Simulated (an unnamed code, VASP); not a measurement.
# SnS2: VASP beside the unnamed code, part 2 of 2

Wanted: the spread between two codes on one cell, functional and k mesh. The cell is taken from a series of runs on this material, whose earlier steps may have relaxed, scaled, displaced or heated it; both programs get it as it stands.

VASP 6.6.1 and the unnamed code.

So far: Set-up; VASP: zone-centre phonons, PBE, pair 1.

**3. The unnamed code: zone-centre phonons, PBE, pair 1**

Level of this step: the unnamed code beside VASP: Kohn-Sham DFT, plane waves, PBE (unnamed code).

The unnamed code runs on its PAW soft_1 files.

The same cell, functional and mesh now go to the unnamed code, which takes its cutoff from its data sets.

Contents of input.yaml:

```yaml
crystal:
  lattice:
    - [3.6644609708, 0.0, 0.0]
    - [-1.8322304854, 3.1735162919, 0.0]
    - [0.0, 0.0, 29.504]
  atoms:
    - { symbol: Sn, position: [0.0, 0.0, 0.3389370933] }
    - { symbol: S, position: [0.3333333333, 0.6666666667, 0.3894778003] }
    - { symbol: S, position: [0.6666666667, 0.3333333333, 0.2883963863] }
  periodic: [true, true, false]
kpoints:
  mp_grid: { grid: [9, 9, 1] }
hamiltonian:
  xc: pbe
  pseudopotentials: { kind: paw, paw: { folder: soft_1 } }
scf:
  occupations: { method: fixed }
output:
  eigenvalues: true
phonons:
  method: dfpt
```

On the command line:

```bash
$ dft run input.yaml --threads 4 --pin off --max-ram 16384MiB --backend cpu --events-out ev --progress --plain --runs-dir out
```

Numbers of over 12 decimals in the logs are rounded to 6 here.

What it wrote:

```text
Warning: crystal.symmetry: narrowed to the stabiliser of the run's FFT grids — unitary ops 12 → 6. A phonons.method: dfpt run fills in the rows of the dynamical matrix that it does not solve by its symmetry operations, which is exact only for operations that map its FFT grids onto themselves: filled in by any other, the frequencies could depend on the order in which like atoms are typed, or, by more than the grids' own error, on where the crystal sits among the grids' points. Excluded: 6 operations. The run can therefore solve more perturbations, solve them on more k-points, or both, and cost more. [rest of the remark cut]
Engine: dft, aarch64-unknown-linux-gnu
Pseudopotentials: kind: paw
Pseudopotential: Sn, paw, valence charge 14, recommended cutoff 420 eV (normal), soft_1/Sn.paw
Pseudopotential: S, paw, valence charge 6, recommended cutoff 420 eV (normal), soft_1/S.paw
Functional definition: PBE
  parameter kappa = 0.804
  parameter beta = 0.066725
  exchange = pbe_x(kappa = kappa, mu = beta*pi^2/3)
  correlation = pbe_c(beta = beta)
Crystal: 3 atoms, lattice volume = 343.109 Å³
Basis set: ecut = 420 eV, 6675 PW (Γ), exchange–correlation on 50×50×400 points (8 copies of the dense FFT grid, shifted against one another)
Bands: 17, of which v1, the nominal top of the filled ones, is band 13 counted from 1 (12 counted from 0)
Symmetry: 12 space group operations
k-points: 25 of 81 (irreducible under 2 space group operations, time reversal used)
Non-local potential: Sn, projectors of the file, l = 0: 2, l = 1: 2, l = 2: 2, l = 3: 1
Non-local potential: S, projectors of the file, l = 0: 2, l = 1: 2, l = 2: 1
PAW form: soft (Blöchl's): semilocal exchange-correlation on the pseudo side does not see the compensation charge
PAW one-centre angular grid: Sn, 590 points (default); XC on 64 Gauss nodes
PAW one-centre angular grid: S, 110 points (default); XC on 64 Gauss nodes
Initial density: superposition of atomic densities (neutral atoms: chi_scale 0, normalization atom)
Initial wavefunctions: pseudopotential atomic-orbital guess
Functional: x = pbe(κ = 0.804, μ = 0.219515), c = pbe(β = 0.066725)
SCF iter   1: F=—  HF=-7830.069068 eV  |F-HF|=—  |Δ(HF+E_count)|=         —  Δρ=1.80e-2  dr2=1.78e0  ethr=3.10e-3  ⟨swp⟩=8.2  Hψ=2762  notcnv=0  defer=45
preconditioner: auto → none  [insulator: Δε(μ)=2.089 eV  Ē_g=15.601 eV  n_scr=16 (ndim 8)  ℏωp=10.2 eV  f_vac=0.763  ε∞_Penn≈1.4]
SCF iter   2: F=—  HF=-7829.635514 eV  |F-HF|=—  |Δ(HF+E_count)|=   4.34e-1  Δρ=8.55e-3  dr2=3.97e-1  ethr=3.10e-3  ⟨swp⟩=5.0  Hψ=1401  notcnv=0  defer=44
SCF iter   3: F=—  HF=-7829.554877 eV  |F-HF|=—  |Δ(HF+E_count)|=   8.06e-2  Δρ=4.35e-3  dr2=6.53e-2  ethr=1.53e-3  ⟨swp⟩=4.7  Hψ=1013  notcnv=0  defer=49
SCF iter   4: F=—  HF=-7829.548881 eV  |F-HF|=—  |Δ(HF+E_count)|=   6.00e-3  Δρ=1.78e-3  dr2=7.48e-3  ethr=2.51e-4  ⟨swp⟩=3.8  Hψ=969  notcnv=0  defer=49
SCF iter   5: F=—  HF=-7829.548862 eV  |F-HF|=—  |Δ(HF+E_count)|=   1.89e-5  Δρ=3.30e-4  dr2=2.43e-4  ethr=2.88e-5  ⟨swp⟩=4.0  Hψ=811  notcnv=0  defer=49
SCF iter   6: F=—  HF=-7829.548950 eV  |F-HF|=—  |Δ(HF+E_count)|=   8.77e-5  Δρ=4.99e-5  dr2=6.45e-6  ethr=9.33e-7  ⟨swp⟩=2.5  Hψ=865  notcnv=0  defer=49
SCF iter   7: F=—  HF=-7829.548955 eV  |F-HF|=—  |Δ(HF+E_count)|=   4.89e-6  Δρ=1.76e-5  dr2=1.07e-6  ethr=2.48e-8  ⟨swp⟩=3.2  Hψ=986  notcnv=0  defer=49
SCF iter   8: F=—  HF=-7829.548936 eV  |F-HF|=—  |Δ(HF+E_count)|=   1.84e-5  Δρ=6.20e-6  dr2=1.08e-7  ethr=4.12e-9  ⟨swp⟩=2.5  Hψ=861  notcnv=0  defer=49
SCF iter   9: F=—  HF=-7829.548936 eV  |F-HF|=—  |Δ(HF+E_count)|=   3.50e-8  Δρ=7.32e-7  dr2=2.09e-9  ethr=4.17e-10  ⟨swp⟩=3.2  Hψ=906  notcnv=0  defer=49
SCF iter  10: F=—  HF=-7829.548936 eV  |F-HF|=—  |Δ(HF+E_count)|=   1.00e-9  Δρ=2.06e-7  dr2=1.64e-10  ethr=8.04e-12  ⟨swp⟩=3.9  Hψ=1024  notcnv=0  defer=49
SCF iter  11: F=-7829.548936 eV  HF=-7829.548936 eV  |F-HF|=2.55e-11  |Δ(HF+E_count)|=  7.73e-11  Δρ=1.57e-8  dr2=1.41e-12  ethr=1.00e-12  ⟨swp⟩=24.4  Hψ=5275  notcnv=0
SCF 1 converged in 11 iterations: F = -7829.548936 eV  dr2 = 1.41e-12
  greatest PAW one-centre occupation: 0.993 electrons in one spin orbital (limit 2), on the Sn atom at site 0 (counted from 0), in its partial waves of l = 2
DFPT response loops at Γ: preconditioner auto → none (the input reference at scf.mixing.eps_inf says where Resta's filter doesn't serve); β = 0.50; Broyden in place of MSR1
SCF converged after 11 iterations
Free energy (F): -7829.548936 eV
Harris-Foulkes:  -7829.548936 eV  (|F-HF|=2.55e-11)
Internal energy: -7829.548936 eV  (E = F + TS)
E sigma→0 (E₀):  -7829.548936 eV
Fermi energy:    -6.754616 eV
--- Per-component energies (eV) ---
  E_band       = -458.566610
  E_kinetic    = 378.364042
  E_local      = -33200.015988  (includes V_loc(G=0)·N_el)
  E_nonlocal   = 214.296351
  E_hartree    = 16369.453669
  E_xc         = -302.017419
  E_vxc        = -243.645353  (∫ρ·V_xc dr)
  E_paw        = -5589.094915  (= ΣΔE_a)
  E_vpaw       = -346.473427  (= ΣTr[D̂ρ^β])
  E_aug_tail   = 0.000293  (compensation charges beyond the density's cutoff)
  E_ewald      = 14299.465029
  E_smearing   = -0.000000  (= −TS)
  E_closure    = -0.000000  (closes the sum)
  Σ components = -7829.548936   (vs F -7829.548936, Δ=0.00e0)
--- Band table (eV; the first three rows and the last of 25) ---
  k-point 0: bands = [... 9 lower, -7.2097, -7.2097, -6.8366, -6.8366, -4.3401, -2.8866, -1.2889, -1.2889]
  k-point 1: bands = [... 9 lower, -7.5762, -7.5634, -7.3437, -6.7546, -3.9123, -2.2915, -1.4429, -1.0028]
  k-point 2: bands = [... 9 lower, -8.2687, -8.1392, -7.4289, -6.7962, -4.0184, -1.9038, -0.6873, -0.4586]
  k-point 24: bands = [... 9 lower, -9.7547, -8.6820, -7.8009, -7.0620, -4.0346, -1.1335, -0.4809, 0.0080]
--- Phonons (Γ-DFPT): 6 representative perturbations + reference, on 25 of 81 k-points (Σ response iterations 30) ---
  ASR residual: 2.856e-5 → 0.000e0 eV/Å²; symmetrization residual: 7.327e-6 eV/Å²
  The last average, over the group as it would stand without the narrowing to the FFT grids, took up to 3.014e-6 eV/Å² of the zone centre's force constants
  ASR residual per site (eV/Å²): 2.86e-5 2.01e-5 1.41e-5
  Γ frequencies (cm⁻¹): 0.00 0.00 0.00 188.18 188.18 198.28 198.28 300.82 350.06
  non-analytic LO–TO correction: not included (Born effective charges unavailable; polar crystals: no LO–TO splitting at Γ)
```

It took 27 s on 4 threads of Arm Neoverse V2, shared host; peak memory 0.97 GiB.

Reading the cycles: dr2 is the Hartree energy of the density residual (eV), the measure of convergence; HF is the Harris–Foulkes estimate of the energy, which meets the free energy F at convergence.

**4. Differences**

Known differences besides the potentials themselves: fixed occupations in the unnamed code, narrow Gaussian smearing in VASP; the unnamed code cuts the interaction across the vacuum, VASP repeats the sheet without a dipole correction; the cutoff is 420 eV in the unnamed code and 500 eV in VASP. Total energies have different zeros and are not compared.

The two programs side by side:

```tsv
quantity	unnamed code	VASP	difference
optical mode 1 to 2 (cm⁻¹)	188.2	187.1	+0.57 %
optical mode 3 to 4 (cm⁻¹)	198.3	197.4	+0.44 %
optical mode 5 (cm⁻¹)	300.8	300.9	-0.03 %
optical mode 6 (cm⁻¹)	350.1	350.7	-0.18 %
```

Modes are paired by rising frequency, not by their patterns, so a pair may set unlike modes beside each other; they are those without the splitting of longitudinal modes. Where the cell holds vacuum, a pressure given here is an average over it and none of the material.

**5. VASP: zone-centre phonons, PBE, pair 2**

Second derivatives magnify differences that forces hide, and they need a tight electronic threshold.

Contents of INCAR:

```
SYSTEM = SnS2
PREC = Accurate
ENCUT = 500
EDIFF = 1E-08
NELM = 120
ISMEAR = 0
SIGMA = 0.01
LREAL = .FALSE.
ALGO = Normal
GGA = PE
NBANDS = 19
LORBIT = 11
LWAVE = .FALSE.
LCHARG = .FALSE.
ISIF = 2
IBRION = 8
LASPH = .TRUE.
GGA_COMPAT = .FALSE.
EFERMI = MIDGAP
NELMDL = -8
KPAR = 2
```

Contents of POSCAR:

```
SnS2
1.0
    3.6274462135      0.0000000000      0.0000000000
   -1.8137231068      3.2055720120      0.0000000000
    0.0000000000      0.0000000000     29.5040000000
Sn S
1 2
Direct
    0.0000000000      0.0000000000      0.3389370933
    0.3330308173      0.6660616346      0.3894780316
    0.6669691827      0.3339383654      0.2883961550
```

Contents of KPOINTS:

```
Automatic mesh
0
Gamma
9 9 1
0 0 0
```

Potentials, in the order of the species: Sn_d and S (PBE family, release 64).

On the command line:

```bash
$ mpirun -np 2 vasp_std
```

What it wrote:

```text
[... set-up lines as in an earlier step ...]
 entering main loop
       N       E                     dE             d eps       ncg     rms          rms(c)
DAV:   1     0.184650948673E+03    0.18465E+03   -0.10493E+04  1134   0.101E+03
DAV:   2     0.102527900334E+02   -0.17440E+03   -0.16877E+03  1266   0.225E+02
DAV:   3    -0.130009713037E+02   -0.23254E+02   -0.23179E+02  1188   0.936E+01
DAV:   4    -0.137069219463E+02   -0.70595E+00   -0.70493E+00  1392   0.198E+01
[...]
DAV:  27    -0.132028025636E+02   -0.11484E-06   -0.62749E-10  1062   0.116E-04    0.423E-05
DAV:  28    -0.132028026025E+02   -0.38879E-07    0.82818E-12  1056   0.599E-05    0.227E-05
DAV:  29    -0.132028026098E+02   -0.73151E-08    0.22310E-10   971   0.354E-05
   1 F= -.13202803E+02 E0= -.13202803E+02  d E =0.000000E+00
 Linear response reoptimize wavefunctions to high precision
DAV:   1    -0.132028026120E+02   -0.21296E-08    0.26632E-10  1022   0.256E-05
DAV:   2    -0.132028026120E+02   -0.54570E-10    0.26481E-10   734   0.899E-06
 Linear response DOF=           6
 Linear response progress:
[...]
RMM:  11    -0.101946759000E+00   -0.28657E-07    0.69149E-07  2141   0.427E-05    0.872E-06
RMM:  12    -0.101946737253E+00    0.21747E-07    0.60963E-08  2036   0.237E-05    0.377E-06
RMM:  13    -0.101946740411E+00   -0.31589E-08    0.40819E-09  2020   0.182E-05    0.319E-06
 first order change of Fermi-energy  -0.39465E-01
 force on displaced ion       2 direction 2 :   0.000  -3.431   0.181
 Linear response progress:
  Degree of freedom:   6/  6
       N       E                     dE             d eps       ncg     rms          rms(c)
RMM:   1    -0.144093273759E+00   -0.14409E+00    0.12270E-03  2205   0.196E+00
RMM:   2    -0.140753509158E+00    0.33398E-02   -0.34368E-03  1830   0.350E-01    0.183E-01
RMM:   3    -0.140571223724E+00    0.18229E-03   -0.38655E-04  1866   0.116E-01    0.746E-02
RMM:   4    -0.140562537546E+00    0.86862E-05   -0.94122E-05  1939   0.552E-02    0.355E-02
[...]
RMM:  22    -0.140566707017E+00   -0.54037E-09    0.16118E-07  1820   0.122E-05    0.141E-07
RMM:  23    -0.140566706318E+00    0.69904E-09    0.13512E-07  1506   0.114E-05    0.139E-07
RMM:  24    -0.140566705603E+00    0.71500E-09    0.94499E-08  1533   0.113E-05    0.647E-08
 first order change of Fermi-energy   0.11197E+00
 force on displaced ion       2 direction 3 :  -0.000   0.176 -10.045
 Linear response finished
```

Hardware: 2 MPI ranks of AMD EPYC 9R45 (Zen 5), shared host.

From OUTCAR (step 5):

```text
  Total        1.0311028      0.1906405     -0.0444003     -0.0000000      0.0026213     -0.0000000
  in kB        4.8153196      0.8903042     -0.2073524     -0.0000000      0.0122417     -0.0000000
  external PRESSURE =       1.8327571 kB  Pullay stress =       0.0000000 kB

 POSITION                                       TOTAL-FORCE (eV/Angst)
 -----------------------------------------------------------------------------------
      0.00000      0.00000     10.00000         0.000000     -0.000000      0.000000
     -0.00000      2.13511     11.49116        -0.000000      0.000802     -0.006846
      1.81372      1.07046      8.50884         0.000000     -0.000802      0.006846
 -----------------------------------------------------------------------------------
    total drift:                               -0.000000      0.000000      0.000080

[... 2 further parts left out ...]
```

**6. The unnamed code: zone-centre phonons, PBE, pair 2**

The same cell, functional and mesh now go to the unnamed code, which takes its cutoff from its data sets.

The cell is taken from a series of runs on this material, whose earlier steps may have relaxed, scaled, displaced or heated it; both programs get it as it stands.

input.yaml, the sections that differ from step 3:

```yaml
crystal:
  lattice:
    - [3.6274462135, 0.0, 0.0]
    - [-1.8137231068, 3.205572012, 0.0]
    - [0.0, 0.0, 29.504]
  atoms:
    - { symbol: Sn, position: [0.0, 0.0, 0.3389370933] }
    - { symbol: S, position: [0.3330308173, 0.6660616346, 0.3894780316] }
    - { symbol: S, position: [0.6669691827, 0.3339383654, 0.288396155] }
  periodic: [true, true, false]
# kpoints, hamiltonian, scf, output, phonons: as in step 3
```

On the command line:

```bash
$ dft run input.yaml --threads 4 --pin off --max-ram 16384MiB --backend cpu --events-out ev --progress --plain --runs-dir out
```

What it wrote:

```text
[...]
Crystal: 3 atoms, lattice volume = 343.074 Å³
Basis set: ecut = 420 eV, 6667 PW (Γ), exchange–correlation on 50×50×400 points (8 copies of the dense FFT grid, shifted against one another)
Bands: 17, of which v1, the nominal top of the filled ones, is band 13 counted from 1 (12 counted from 0)
Symmetry: 4 space group operations
[...]
k-point 2: bands = [... 9 lower, -8.3034, -8.0483, -7.4155, -6.7324, -3.9766, -1.8223, -0.7657, -0.3715]
  k-point 24: bands = [... 9 lower, -9.7789, -8.6401, -7.7924, -7.0764, -4.1026, -1.1658, -0.5386, -0.0798]
[...]
ASR residual: 4.595e-4 → 0.000e0 eV/Å²; symmetrization residual: 6.844e-6 eV/Å²
[...]
ASR residual per site (eV/Å²): 4.60e-4 7.11e-5 6.80e-5
  Γ frequencies (cm⁻¹): 0.00 0.00 0.00 186.45 189.92 192.69 203.41 300.85 350.25
[...]
[key lines of the parts left out:]
SCF converged after 11 iterations
Free energy (F): -7829.544654 eV
Fermi energy:    -6.703219 eV
```

Run time: 37 s. Hardware: 4 threads of Arm Neoverse V2, shared host; peak memory 0.95 GiB.

**7. Differences**

The two programs side by side:

```tsv
quantity	unnamed code	VASP	difference
optical mode 1 (cm⁻¹)	186.4	185.4	+0.56 %
optical mode 2 (cm⁻¹)	189.9	188.9	+0.53 %
optical mode 3 (cm⁻¹)	192.7	191.5	+0.62 %
optical mode 4 (cm⁻¹)	203.4	202.3	+0.54 %
optical mode 5 (cm⁻¹)	300.9	301.0	-0.06 %
optical mode 6 (cm⁻¹)	350.2	350.9	-0.19 %
```

Modes are paired by rising frequency, not by their patterns, so a pair may set unlike modes beside each other; they are those without the splitting of longitudinal modes. Where the cell holds vacuum, a pressure given here is an average over it and none of the material.

**8. What came out**

```json
{
  "r.m.s. difference of the optical zone-centre modes, each program's sorted by frequency (zone-centre phonons, PBE, pair 1)": "0.84 cm⁻¹",
  "difference in optical mode 1 to 2 (zone-centre phonons, PBE, pair 1)": "+0.6 %",
  "r.m.s. difference of the optical zone-centre modes, each program's sorted by frequency (zone-centre phonons, PBE, pair 2)": "0.92 cm⁻¹",
  "difference in optical mode 3 (zone-centre phonons, PBE, pair 2)": "+0.6 %"
}
```

In words: The r.m.s. difference of the optical zone-centre modes, each program's sorted by frequency is 0.84 cm⁻¹ (zone-centre phonons, PBE, pair 1). Among the rows given in per cent, the largest difference of the zone-centre phonons, PBE, pair 1 pair is in optical mode 1 to 2, +0.6 %. Among the rows given in per cent, the largest difference of the zone-centre phonons, PBE, pair 2 pair is in optical mode 3, +0.6 %. How closely two codes agree says nothing of how well the functional describes the real material.

[Lines on the potential files, build, host, timing and source positions are cut from VASP's logs without a mark.]

[Logs are printed without paths, hosts, clocks, repeated set-up lines and the standing remarks that a program may print on its own settings, such as how far it seeks lower states.]

[Hosts, paths, dates, database ids (printed as entryN), source tags and the programs' standing remarks are cut or masked in the printed files.]

[VASP runs that did not converge can be left out without a line of their own.]
